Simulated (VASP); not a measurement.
A run of VASP 6.6.1:

POSCAR

```
HoSe
1.0
    0.0000000000      2.8399998347      2.8399998347
    2.8399998347      0.0000000000      2.8399998347
    2.8399998347      2.8399998347      0.0000000000
Ho Se
1 1
Direct
    0.5000000000      0.5000000000      0.5000000000
    0.0000000000      0.0000000000      0.0000000000
```

INCAR.step1

```
SYSTEM = HoSe
PREC = Accurate
ENCUT = 520
EDIFF = 1E-7
ISMEAR = 0
SIGMA = 0.05
LREAL = .FALSE.
LASPH = .TRUE.
NELM = 100
ALGO = Fast
ISIF = 2
LWAVE = .FALSE.
LCHARG = .TRUE.
LMAXMIX = 6
GGA = PE
NBANDS = 20
```

The input KPOINTS.step1:

```
regular mesh
0
G
  4 4 4
  0 0 0
```

INCAR.step2

```
SYSTEM = HoSe
PREC = Accurate
ENCUT = 520
EDIFF = 1E-7
ISMEAR = -5
SIGMA = 0.05
LREAL = .FALSE.
LASPH = .TRUE.
NELM = 100
ALGO = Fast
ISIF = 2
LWAVE = .FALSE.
LCHARG = .FALSE.
LMAXMIX = 6
GGA = PE
LORBIT = 11
NBANDS = 20
NEDOS = 1001
ICHARG = 11
```

KPOINTS.step2

```
regular mesh
0
G
  6 6 6
  0 0 0
```

Potentials or basis: VASP PAW PBE potentials, release 64 (Ho, Se).

The run is started by

```bash
$ cat potpaw_PBE.64/Ho/POTCAR potpaw_PBE.64/Se/POTCAR > POTCAR
$ cp INCAR.step1 INCAR
$ cp KPOINTS.step1 KPOINTS
$ mpirun -np 1 vasp_std > vasp.out
$ cp INCAR.step2 INCAR
$ cp KPOINTS.step2 KPOINTS
$ mpirun -np 1 vasp_std > vasp.out
```

Hardware: 1 thread of Intel(R) Xeon(R) Platinum 8488C (Sapphire Rapids), with other jobs on the host.

**Question.** Estimate the wall time of this run.

**Answer.** It took 100 s on 1 thread of Intel(R) Xeon(R) Platinum 8488C (Sapphire Rapids), on a shared host, peak memory 0.18 GiB. Counts: scf iterations 54, k points 16.
